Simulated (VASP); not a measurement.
Here is the system:

```xyz
1
Lattice="0.0000 2.0117 2.0214 2.0710 0.0000 2.0214 2.0710 2.0117 0.0000" Properties=species:S:1:pos:R:3 pbc="T T T"
Au     0.0000     0.0000     0.0000
```

These are PBE GGA, VASP's PBE PAW potentials (set 64) (plane waves; VASP) values and carry that method's errors. Run with 400 eV cut-off, 14×14×14 Γ-centred mesh, first-order Methfessel-Paxton smearing of 0.10 eV, potentials Au.

Unless said otherwise, spin-orbit coupling is left out, though it shifts the bands of the heavy elements here.

Problem. Estimate the energy per atom (σ→0), pressure, band gap (on the k-mesh) with the smallest direct gap where there is one.

Solution. 
The band gap (on the k-mesh) is none (metal, semimetal or under 0.01 eV) and the energy per atom (σ→0) is -3.183 eV/atom. The pressure is 10.66 GPa.

The compound is Au in the fcc structure. The cell was not relaxed at this level, and the lattice is strained from cubic to face-centred orthorhombic.
